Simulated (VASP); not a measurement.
VASP runs on Nb3Sn (space group Pm-3n) share one base input (PBE GGA, plane waves, VASP's PBE PAW potentials (set 64)) and change the settings named in each case.

**INCAR**
```
! general
SYSTEM  = Nb3Sn
PREC    = Accurate
ENCUT   = 300   ! plane-wave cut-off (eV)
LREAL   = .FALSE.
LASPH   = .TRUE.   ! aspherical one-centre terms

! electronic loop
EDIFF   = 1E-6   ! SCF stop (eV)
NELM    = 100   ! most electronic steps
ALGO    = Normal   ! blocked Davidson
LMAXMIX = 4

! smearing
ISMEAR  = 0   ! Gaussian
SIGMA   = 0.1

! functional
GGA     = PE

! ions
ISIF    = 2   ! forces and stress, cell fixed

! output
LWAVE   = .FALSE.
LCHARG  = .FALSE.
```

### KPOINTS
```
Automatic mesh
0
Gamma
5 5 5
0 0 0
```

File POSCAR:
```
Nb3Sn
1
    5.4001690000     0.0000000000     0.0000000000
    0.0000000000     5.4001690000     0.0000000000
    0.0000000000     0.0000000000     5.4001690000
Nb Sn
6 2
Direct
  0.2500000000   0.0000000000   0.5000000000
  0.7500000000   0.0000000000   0.5000000000
  0.5000000000   0.7500000000   0.0000000000
  0.5000000000   0.2500000000   0.0000000000
  0.0000000000   0.5000000000   0.7500000000
  0.0000000000   0.5000000000   0.2500000000
  0.0000000000   0.0000000000   0.0000000000
  0.5000000000   0.5000000000   0.5000000000
```

POTCAR, in this order: Nb_sv Sn_d (PBE.64 set). Program: vasp_std.

The input is changed, and against the base run the pressure stays essentially unchanged. Which change was made?
A. KPOINTS 3×3×3 Γ-centred mesh
B. GGA removed, POTCAR Nb_sv Sn_d (LDA.64 set)
C. GGA_COMPAT = .FALSE., LNONCOLLINEAR = .TRUE., LSORBIT = .TRUE., MAGMOM = 0.0 0.0 0.0 0.0 0.0 0.0 0.0 0.0 0.0 0.0 0.0 0.0 0.0 0.0 0.0 0.0 0.0 0.0 0.0 0.0 0.0 0.0 0.0 0.0, program vasp_ncl

C, GGA_COMPAT = .FALSE., LNONCOLLINEAR = .TRUE., LSORBIT = .TRUE., MAGMOM = 0.0 0.0 0.0 0.0 0.0 0.0 0.0 0.0 0.0 0.0 0.0 0.0 0.0 0.0 0.0 0.0 0.0 0.0 0.0 0.0 0.0 0.0 0.0 0.0, program vasp_ncl

At this cut-off the stress carries a Pulay error, which pulls relaxed volumes low.

The structure comes from a computed database's Nb3Sn entry; how it stands against other phases isn't given here. The cell was not relaxed at this level.
